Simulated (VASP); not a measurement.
# LuAg4 (P1) in VASP: single point with r2SCAN

Aim: the single point of LuAg4 with r2SCAN.

Program: VASP 6.6.1. These are calculated values, not measurements. Logs are shortened: lines on timing, memory, paths and dates and some standing lists are left out, and cuts for length are marked.

## Step 1: The cell of the first run

The typed cell holds 5 atoms: a = 4.106 Å, b = 5.266 Å, c = 5.247 Å, α = 95.31°, β = 115.89°, γ = 68.37°.

## Step 2: Single point, r2SCAN

POSCAR

```
LuAg4
1.0
   -0.1057060000     -0.0404090000      4.1048230000
    3.5471790000     -3.3394900000      2.0000440000
    3.5313230000      3.2179270000     -2.1695960000
Ag Lu
4 1
Direct
    0.3673950000      0.7983300000      0.5850810000
    0.2764870000      0.3730870000      0.7907400000
    0.5533900000      0.2088730000      0.3986450000
    0.8880930000      0.5710810000      0.1904640000
    0.9835430000      0.9862750000      0.9926830000
```

INCAR.step1

```
PREC = Accurate
ENCUT = 520
ISMEAR = 1
SIGMA = 0.0162
LREAL = F
LASPH = T
NELM = 60
NBANDS = 42
GGA = PE
ALGO = Normal
EDIFF = 1E-4
LWAVE = T
LCHARG = F
```

INCAR.step2

```
PREC = Accurate
ENCUT = 520
EDIFF = 1E-7
ISMEAR = 1
SIGMA = 0.0162
LREAL = F
LASPH = T
NELM = 60
ALGO = Normal
ISIF = 2
LWAVE = F
LCHARG = T
METAGGA = R2SCAN
LMIXTAU = T
LELF = T
LVHAR = T
NBANDS = 42
ISTART = 1
```

KPOINTS

```
Automatic mesh
0
Gamma
  5 4 4
  0.5 0.5 0
```

Potentials or basis: VASP PAW PBE potentials, release 64 (Ag, Lu).

Launch:

```
cat potpaw_PBE.64/Ag/POTCAR potpaw_PBE.64/Lu/POTCAR > POTCAR
cp INCAR.step1 INCAR
mpirun -np 1 vasp_std > vasp.out
cp INCAR.step2 INCAR
mpirun -np 1 vasp_std > vasp.out
```

OUTCAR:

```text
PREC = Accurate
   ENCUT = 520
   EDIFF = 1E-7
   ISMEAR = 1
   LREAL = F
   LASPH = T
   NELM = 60
   ISIF = 2
   METAGGA = R2SCAN
   ISTART = 1

 ion  position               nearest neighbor table
   1  0.367  0.798  0.585-   4 2.70   2 2.78   5 2.88   3 2.91   5 2.95   4 3.00   3 3.00   2 3.06
                             5 3.07   3 3.09   2 3.30   4 3.44
   2  0.276  0.373  0.791-   5 2.66   3 2.69   1 2.78   4 2.92   4 2.95   3 2.97   4 3.05   1 3.06
                             3 3.17   5 3.17   5 3.26   1 3.30
   3  0.553  0.209  0.399-   4 2.50   2 2.69   1 2.91   5 2.92   5 2.93   2 2.97   1 3.00   1 3.09
                             2 3.17   5 3.21   4 3.22   4 3.40
   4  0.888  0.571  0.190-   3 2.50   1 2.70   5 2.72   2 2.92   2 2.95   1 3.00   2 3.05   5 3.10
                             3 3.22   5 3.27   3 3.40   1 3.44
   5  0.984  0.986  0.993-   2 2.66   4 2.72   1 2.88   3 2.92   3 2.93   1 2.95   1 3.07   4 3.10
                             2 3.17   3 3.21   2 3.26   4 3.27

  LATTYP: Found a triclinic cell.
 ALAT       =     5.2663885463
 B/A-ratio  =     1.2377483848
 C/A-ratio  =     0.7797340851
 COS(alpha) =     0.0192981032
 COS(beta)  =     0.3685325646
 COS(gamma) =     0.6503095264

  Lattice vectors:

 A1 = (  -3.5471790000,   3.3394900000,  -2.0000440000)
 A2 = (  -0.1215620000,   6.5170080000,  -0.0648170000)
 A3 = (   0.1057060000,   0.0404090000,  -4.1048230000)

Analysis of symmetry for initial positions (statically):
=====================================================================
 Subroutine PRICEL returns:
 Original cell was already a primitive cell.

 Routine SETGRP: Setting up the symmetry group for a
 triclinic supercell.

 Subroutine GETGRP returns: Found  1 space group operations
 (whereof  1 operations were pure point group operations)
 out of a pool of  2 trial point group operations.

The static configuration has the point symmetry C_1 .

Analysis of symmetry for dynamics (positions and initial velocities):
=====================================================================
 Subroutine PRICEL returns:
 Original cell was already a primitive cell.

 Routine SETGRP: Setting up the symmetry group for a
 triclinic supercell.

 Subroutine GETGRP returns: Found  1 space group operations
 (whereof  1 operations were pure point group operations)
 out of a pool of  2 trial point group operations.

The dynamic configuration has the point symmetry C_1 .

 Subroutine INISYM returns: Found  1 space group operations
 (whereof  1 operations are pure point group operations),
 and found     1 'primitive' translations

----------------------------------------------------------------------------------------

                                     Primitive cell

  volume of cell :      94.5803

  direct lattice vectors                    reciprocal lattice vectors
    -0.105706000 -0.040409000  4.104823000     0.008557268  0.156044697  0.245372374
     3.547179000 -3.339490000  2.000044000     0.138732445 -0.150836103  0.002087719
     3.531323000  3.217927000 -2.169596000     0.144080771  0.156184386  0.005247841

  length of vectors
     4.106382655  5.266388546  5.247136658     0.290913692  0.204945309  0.212556748

  position of ions in fractional coordinates (direct lattice)
     0.367395000  0.798330000  0.585081000
     0.276487000  0.373087000  0.790740000
     0.553390000  0.208873000  0.398645000
     0.888093000  0.571081000  0.190464000
     0.983543000  0.986275000  0.992683000

  ion indices of the primitive-cell ions
   primitive index   ion index
                 1           1
                 2           2
                 3           3
                 4           4
                 5           5

----------------------------------------------------------------------------------------

 KPOINTS: Automatic mesh

Automatic generation of k-mesh.
 Grid dimensions read from file:
 generate k-points for:    5    4    4

 Generating k-lattice:

  Cartesian coordinates                     Fractional coordinates (reciprocal lattice)
     0.001711454  0.031208939  0.049074475     0.200000000  0.000000000 -0.000000000
     0.034683111 -0.037709026  0.000521930     0.000000000  0.250000000 -0.000000000
     0.036020193  0.039046097  0.001311960     0.000000000 -0.000000000  0.250000000

  Length of vectors
     0.058182738  0.051236327  0.053139187

  Shift w.r.t. Gamma in fractional coordinates (k-lattice)
     0.500000000  0.500000000  0.000000000

 Subroutine IBZKPT returns following result:
 ===========================================

 Found     40 irreducible k-points:

 Following reciprocal coordinates:
            Coordinates               Weight
  0.100000  0.125000 -0.000000      2.000000
  0.300000  0.125000 -0.000000      2.000000
  0.500000  0.125000 -0.000000      2.000000
 -0.300000  0.125000  0.000000      2.000000
 -0.100000  0.125000  0.000000      2.000000
  0.100000  0.375000  0.000000      2.000000
[... 16 lines left out ...]
  0.500000 -0.375000  0.250000      2.000000
 -0.300000 -0.375000  0.250000      2.000000
 [... further k-points ...]
   k-points           NKPTS =     40   k-points in BZ     NKDIM =     40   number of bands    NBANDS=     42
   number of dos      NEDOS =    301   number of ions     NIONS =      5
   total plane-waves  NPLWV =  51200
   dimension x,y,z NGX =    32 NGY =   40 NGZ =   40
   dimension x,y,z NGXF=    64 NGYF=   80 NGZF=   80
   ions per type =               4   1
   NGX,Y,Z   is equivalent  to a cutoff of  12.96, 12.63, 12.67 a.u.
   NGXF,Y,Z  is equivalent  to a cutoff of  25.91, 25.25, 25.35 a.u.
 SYSTEM =  unknown system
   PREC   = accura    normal or accurate (medium, high low for compatibility)
   ISTART =      1    job   : 0-new  1-cont  2-samecut
   ICHARG =      0    charge: 1-file 2-atom 10-const
   ISPIN  =      1    spin polarized calculation?
   LNONCOLLINEAR =      F non collinear calculations
   LSORBIT =      F    spin-orbit coupling
   LASPH  =      T    aspherical Exc in radial PAW
   ENCUT  =  520.0 eV  38.22 Ry    6.18 a.u.   7.64  9.79  9.76*2*pi/ulx,y,z
   NELM   =     60;   NELMIN=  2; NELMDL=  0     # of ELM steps
   EDIFF  = 0.1E-06   stopping-criterion for ELM
   LREAL  =      F    real-space projection
   EDIFFG = 0.1E-05   stopping-criterion for IOM
   NSW    =      0    number of steps for IOM
   IBRION =     -1    ionic relax: 0-MD 1-quasi-New 2-CG
   NFREE  =      0    steps in history (QN), initial steepest desc. (CG)
   ISIF   =      2    stress and relaxation
   ISYM   =      2    0-nonsym 1-usesym 2-fastsym
   POTIM  = 0.5000    time-step for ionic-motion
   TEBEG  =    0.0;   TEEND  =   0.0 temperature during run
   PSTRESS=    0.0 pullay stress
   NELECT =      69.0000    total number of electrons
   NUPDOWN=      -1.0000    fix difference up-down
   EMIN   =  10.00;   EMAX   =-10.00  energy-range for DOS
   EFERMI =   0.00;   METHOD = LEGACY
   ISMEAR =     1;   SIGMA  =   0.02  broadening in eV -4-tet -1-fermi 0-gaus
   EFERMI_NEDOS =   21; number of points for ismear=-14 and -15
   IALGO  =     38    algorithm
   IMIX   =      4    mixing-type and parameters
     AMIX     =   0.40;   BMIX     =  1.00
     AMIX_MAG =   1.60;   BMIX_MAG =  1.00
  volume/ion in A,a.u.               =      18.92       127.65
  Fermi-wavevector in a.u.,A,eV,Ry     =   1.473752  2.784987 29.551100  2.171945
  Thomas-Fermi vector in A             =   2.588607
   LORBIT       =      0    0 simple, 1 ext, 2 COOP (PROOUT), +10 PAW based schemes
   METAGGA = R2SCAN    functional components
   LHFCALC =     F    Hartree Fock is set to
   AEXX    =    0.0000 exact exchange contribution
   IVDW    =     0    specifies the selected vdW correction
   LEPSILON=     F    determine dielectric tensor
   LRPA    =     F    only Hartree local field effects (RPA)
 non-spin polarized calculation
 Methfessel and Paxton  Order N= 1 SIGMA  =   0.02
  energy-cutoff  :      520.00
  volume of cell :       94.58
 maximum number of plane-waves:      2560
 NGX is ok and might be reduce to    32
   NGX = 15   NGY = 19   NGZ = 19

 number of electron      69.0000004 magnetization

 Free energy of the ion-electron system (eV)
  ---------------------------------------------------
  ext. energy  EPLUGINS =         0.00000000
  ---------------------------------------------------
  free energy    TOTEN  =      -123.59380308 eV

  energy without entropy =     -123.59369201  energy(sigma->0) =     -123.59376605

 E-fermi :   7.0526     XC(G=0): -12.7656

 val. band max:        7.0465432832   @ k =  -0.1000   0.3750   0.2500
 cond. band min:       7.0553366424   @ k =  -0.3000   0.1250   0.0000
 fundamental gap:      0.0087933592
 Fermi energy:         7.0525825411

 k-point     1 :       0.1000    0.1250   -0.0000
  band No.  band energies     occupation
      1     -51.3228      2.00000
      2     -21.4204      2.00000
      3     -21.3789      2.00000
      4     -21.3115      2.00000
      5      -0.6977      2.00000
      6       0.5878      2.00000
[... 34 lines left out ...]
     41      12.9028      0.00000
     42      14.0923      0.00000

 k-point     2 :       0.3000    0.1250   -0.0000
  band No.  band energies     occupation
      1     -51.3223      2.00000
      2     -21.4188      2.00000
      3     -21.3785      2.00000
      4     -21.3370      2.00000
      5       0.1463      2.00000
      6       0.4562      2.00000
[... 34 lines left out ...]
     41      12.1012      0.00000
     42      12.7787      0.00000

 k-point     3 :       0.5000    0.1250   -0.0000
  band No.  band energies     occupation
      1     -51.3220      2.00000
      2     -21.4187      2.00000
      3     -21.3782      2.00000
      4     -21.3524      2.00000
      5       0.1958      2.00000
      6       0.5747      2.00000
[... 34 lines left out ...]
     41      11.7213      0.00000
     42      12.8514      0.00000

 k-point     4 :      -0.3000    0.1250    0.0000
  band No.  band energies     occupation
      1     -51.3223      2.00000
      2     -21.4202      2.00000
      3     -21.3784      2.00000
      4     -21.3369      2.00000
      5       0.2645      2.00000
      6       0.4220      2.00000
[... 844 lines left out ...]
     41      11.5808      0.00000
     42      14.1172      0.00000

 k-point    23 :       0.5000   -0.3750    0.2500
  band No.  band energies     occupation
      1     -51.3220      2.00000
      2     -21.4186      2.00000
      3     -21.3777      2.00000
      4     -21.3531      2.00000
      5       0.2908      2.00000
      6       0.6054      2.00000
[... 34 lines left out ...]
     41      11.5303      0.00000
     42      12.9197      0.00000

 k-point    24 :      -0.3000   -0.3750    0.2500
  band No.  band energies     occupation
      1     -51.3223      2.00000
      2     -21.4200      2.00000
      3     -21.3774      2.00000
      4     -21.3376      2.00000
      5       0.2399      2.00000
      6       0.3900      2.00000
[... 34 lines left out ...]
     41      12.2369      0.00000
     42      13.7822      0.00000

 [... further k-points ...]

------------------------ aborting loop because EDIFF is reached ----------------------------------------

  FORCE on cell =-STRESS in cart. coord.  units (eV):
  Direction    XX          YY          ZZ          XY          YZ          ZX
  --------------------------------------------------------------------------------------
  -------------------------------------------------------------------------------------
  Total        1.0244342      5.7258222      2.2733561     -0.1852241      1.8122499      0.5456645
  in kB       17.3537835     96.9946933     38.5103612     -3.1376732     30.6992800      9.2434861
  external PRESSURE =      50.9529460 kB  Pullay stress =       0.0000000 kB

 VOLUME and BASIS-vectors are now :
 -----------------------------------------------------------------------------
  energy-cutoff  :      520.00
  volume of cell :       94.58
      direct lattice vectors                 reciprocal lattice vectors
    -0.105706000 -0.040409000  4.104823000     0.008557268  0.156044697  0.245372374
     3.547179000 -3.339490000  2.000044000     0.138732445 -0.150836103  0.002087719
     3.531323000  3.217927000 -2.169596000     0.144080771  0.156184386  0.005247841

 POSITION                                       TOTAL-FORCE (eV/Angst)
 -----------------------------------------------------------------------------------
      4.85909     -0.79811      1.83540         0.488073      0.301153      0.341964
      4.08654      1.28745      0.16553         0.698690     -0.587005     -1.507625
      2.09016      0.56292      1.82442        -0.881436      0.799015      1.851165
      2.60444     -1.33011      4.37442        -0.056159     -0.808268     -2.171535
      6.90001     -0.13902      3.85614        -0.249167      0.295105      1.486031
 -----------------------------------------------------------------------------------
    total drift:                               -0.007109      0.003780      0.010778

  FREE ENERGIE OF THE ION-ELECTRON SYSTEM (eV)
  ---------------------------------------------------
  free  energy   TOTEN  =      -123.5938030762 eV

  energy  without entropy=     -123.5936920097  energy(sigma->0) =     -123.59376605
```

Wall time 8.3 min (1 thread of Intel Xeon Platinum 8375C at 2.90GHz (Ice Lake), shared host); peak memory 0.32 GiB.

Results:

```yaml
Free_energy: -123.5938 eV
Pressure: 5.1 GPa
Largest_force: 2.318 eV/Å
Band_gap_on_the_k_mesh: zero (an odd number of electrons rules out a gap without spin polarisation)
```

Forces on the atoms (eV/Å):
```
Ag   0.488  0.301  0.342
Ag   0.699 -0.587 -1.508
Ag  -0.881  0.799  1.851
Ag  -0.056 -0.808 -2.172
Lu  -0.249  0.295  1.486
```

Stress tensor (GPa, compression positive):
```
 1.74 -0.31  0.92
-0.31  9.70  3.07
 0.92  3.07  3.85
```

Levels at points of the mesh, in eV from the Fermi level:
| k point | band 31 | band 32 | band 33 | band 34 | band 35 | band 36 | band 37 | band 38 |
| --- | --- | --- | --- | --- | --- | --- | --- | --- |
| (0.10, 0.12, 0.00) | -4.02 | -3.88 | -1.54 | -0.05 | 1.36 | 1.56 | 2.07 | 2.72 |

Caveat: the k points lie up to 0.37 Å⁻¹ apart, too coarse for converged energies and pressures of a metal; the PAW data sets were made with another functional, which shifts forces and pressure a little; spin-orbit coupling is left out, which moves the levels of the heavy elements.
